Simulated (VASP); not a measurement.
VASP ran on this input.

**POSCAR**
```
TiB2
1
    1.5155072911    -2.6249356539     0.0000000000
    1.5155072911     2.6249356539     0.0000000000
    0.0000000000     0.0000000000     3.2281552472
Ti B
1 2
Direct
  0.0000000000   0.0000000000   0.0000000000
  0.3333330000   0.6666670000   0.5000000000
  0.6666670000   0.3333330000   0.5309774445
```

### KPOINTS
```
Regular mesh
0
Gamma
  10 10 10
```

INCAR:
```
! general
SYSTEM  = TiB2
PREC    = Accurate
ENCUT   = 600
LREAL   = F
LASPH   = T

! electronic loop
EDIFF   = 1E-7
NELM    = 100
ALGO    = Normal
LMAXMIX = 4

! smearing
ISMEAR  = 1
SIGMA   = 0.1

! functional
GGA     = PE

! ions
ISIF    = 2

! output
LWAVE   = F
LCHARG  = F
```

POTCAR, in this order: Ti_sv B (PBE.64 set). Program: vasp_std.

Q: Write an equivalent input for the unnamed code.

A: One equivalent input (not run):
Unnamed-code input:
```yaml
crystal:
  lattice:
    - [1.5155073, -2.6249357, 0.0000000]
    - [1.5155073, 2.6249357, 0.0000000]
    - [0.0000000, 0.0000000, 3.2281552]
  atoms:
    - { symbol: Ti, position: [0.0000000, 0.0000000, 0.0000000] }
    - { symbol: B, position: [0.3333330, 0.6666670, 0.5000000] }
    - { symbol: B, position: [0.6666670, 0.3333330, 0.5309774] }
kpoints:
  mp_grid: { grid: [10, 10, 10] }
hamiltonian:
  xc: pbe
  pseudopotentials: { kind: paw }
scf:
  occupations: { method: methfessel_paxton, width: 0.1 }
  max_iter: 100
output: { forces: true, stress: true, eigenvalues: true }
```
Limits of the translation: each code has its own PAW files, so the cut-off isn't converted (ENCUT is set for VASP's; basis.ecutwfc is left out, and the unnamed code then takes the one that its files recommend); the unnamed code stops its SCF on the density residual and VASP on the energy change (EDIFF).

The compound is TiB2 in the AlB2 type structure. This cell was strained or had an atom moved on purpose.
